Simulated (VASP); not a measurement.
These are optB86b-vdW, VASP's PBE PAW potentials (set 64) (plane waves; VASP 6.6.1) values and carry that method's errors.

A VASP calculation is set up with these files.

INCAR:
```
SYSTEM = Ho
PREC = Accurate
ENCUT = 520
EDIFF = 1E-6
NELM = 100
ALGO = Normal
LREAL = .FALSE.
LASPH = .TRUE.
ISMEAR = 1
SIGMA = 0.1
GGA = MK
PARAM1 = 0.1234
PARAM2 = 1.0
LUSE_VDW = .TRUE.
AGGAC = 0.0
LMAXMIX = 6
LWAVE = .FALSE.
LCHARG = .FALSE.
IBRION = 2
ISIF = 3
NSW = 60
EDIFFG = -0.01
```

File KPOINTS:
```
Automatic mesh
0
Gamma
11 11 6
0 0 0
```

### POSCAR
```
Ho
1.0
  1.7814554684  -3.0855714363   0.0000000000
  1.7814554684   3.0855714363   0.0000000000
  0.0000000000   0.0000000000   5.4722600533
Ho
2
direct
  0.3333330000   0.6666670000   0.2500000000
  0.6666670000   0.3333330000   0.7500000000
```

POTCAR, in this order: Ho_3 (PBE.64 set). Program: vasp_std.

The run wrote:

File OSZICAR:
```
       N       E                     dE             d eps       ncg     rms          rms(c)
DAV:   1     0.978882140523E+02    0.97888E+02   -0.83176E+03  1840   0.130E+03
DAV:   2     0.143438937063E+01   -0.96454E+02   -0.94835E+02  2333   0.572E+02
DAV:   3    -0.389148416104E+01   -0.53259E+01   -0.50146E+01  2757   0.101E+02
DAV:   4    -0.412058744281E+01   -0.22910E+00   -0.22179E+00  2881   0.134E+01
DAV:   5    -0.412540948624E+01   -0.48220E-02   -0.48176E-02  2750   0.223E+00    0.246E+01
DAV:   6    -0.413730866812E+01   -0.11899E-01   -0.22904E-02  2840   0.205E+00    0.147E+01
DAV:   7    -0.415189358736E+01   -0.14585E-01   -0.42402E-02  2671   0.291E+00    0.316E-01
DAV:   8    -0.415186258296E+01    0.31004E-04   -0.24749E-03  2368   0.556E-01    0.748E-02
DAV:   9    -0.415190101077E+01   -0.38428E-04   -0.20681E-04  2798   0.168E-01    0.338E-02
DAV:  10    -0.415189852157E+01    0.24892E-05   -0.23690E-05  2803   0.522E-02    0.404E-02
DAV:  11    -0.415189977298E+01   -0.12514E-05   -0.21703E-06  2076   0.128E-02    0.385E-03
DAV:  12    -0.415189995718E+01   -0.18420E-06   -0.18116E-07  1327   0.709E-03
   1 F= -.41519000E+01 E0= -.41533270E+01  d E =-.415190E+01
```

File OUTCAR:
```
------------------------ aborting loop because EDIFF is reached ----------------------------------------
  FORCE on cell =-STRESS in cart. coord.  units (eV):
  Direction    XX          YY          ZZ          XY          YZ          ZX
  --------------------------------------------------------------------------------------
  Total       -0.0199513     -0.0199513      0.0093691      0.0000000      0.0000000      0.0000000
  in kB       -0.5313424     -0.5313424      0.2495175      0.0000000      0.0000000      0.0000000
  external PRESSURE =      -0.2710558 kB  Pullay stress =       0.0000000 kB
  volume of cell :       60.16
      direct lattice vectors                 reciprocal lattice vectors
     1.781455468 -3.085571436  0.000000000     0.280669379 -0.162044539  0.000000000
     1.781455468  3.085571436  0.000000000     0.280669379  0.162044539  0.000000000
     0.000000000  0.000000000  5.472260053     0.000000000  0.000000000  0.182739853
 POSITION                                       TOTAL-FORCE (eV/Angst)
 -----------------------------------------------------------------------------------
      1.78146      1.02853      1.36807         0.000000      0.000000      0.000000
      1.78146     -1.02853      4.10420        -0.000000     -0.000000      0.000000
 -----------------------------------------------------------------------------------
    total drift:                                0.000000      0.000088     -0.000011
  FREE ENERGIE OF THE ION-ELECTRON SYSTEM (eV)
  ---------------------------------------------------
  free  energy   TOTEN  =        -4.1518999572 eV

  energy  without entropy=       -4.1561810033  energy(sigma->0) =       -4.15332697

 reached required accuracy - stopping structural energy minimisation
```
(Selected blocks of OUTCAR.)

### OUTCAR
```
 val. band max:        3.0997369997   @ k =   0.2727   0.0909   0.0000

 cond. band min:       3.1461063167   @ k =   0.4545   0.0909   0.3333


 Fermi energy:         3.1065894055

 k-point     1 :       0.0000    0.0000    0.0000
  band No.  band energies     occupation
      1     -21.2223      2.00000
      2     -20.6186      2.00000
      3     -20.6186      2.00000
      4     -20.4910      2.00000
      5     -20.4910      2.00000
      6     -20.4254      2.00000
      7      -2.2878      2.00000
      8       0.8313      2.00000
      9       4.5247     -0.00000
     10       4.9315     -0.00000
     11       4.9316     -0.00000
     12       5.5214      0.00000
     13       5.7166      0.00000

 k-point     2 :       0.0909    0.0000    0.0000
  band No.  band energies     occupation
      1     -21.2036      2.00000
      2     -20.6542      2.00000
      3     -20.6313      2.00000
      4     -20.5292      2.00000
      5     -20.4951      2.00000
      6     -20.4353      2.00000
      7      -2.0857      2.00000
      8       1.0235      2.00000
      9       4.2609     -0.00000
     10       4.4778     -0.00000
     11       5.1233      0.00000
     12       5.4891      0.00000
     13       5.8736      0.00000

 k-point     3 :       0.1818    0.0000    0.0000
  band No.  band energies     occupation
      1     -21.1502      2.00000
      2     -20.7500      2.00000
      3     -20.6642      2.00000
      4     -20.6284      2.00000
      5     -20.5071      2.00000
      6     -20.4649      2.00000
      7      -1.5134      2.00000
      8       1.5194      2.00000
      9       3.6336     -0.00000
     10       3.7960     -0.00000
     11       4.9999     -0.00000
     12       5.4843      0.00000
     13       5.4898      0.00000

 k-point     4 :       0.2727    0.0000    0.0000
  band No.  band energies     occupation
      1     -21.0709      2.00000
      2     -20.8763      2.00000
      3     -20.7515      2.00000
...
```

The 4f electrons are frozen in the core of the lanthanide potential, so 4f levels and their magnetism are missing. Ho is a metal: the band edges listed around the Fermi energy come from the finite k-mesh and are no gap.

The compound is Ho in the hcp structure. It was relaxed first. The start is the result of an earlier pass.
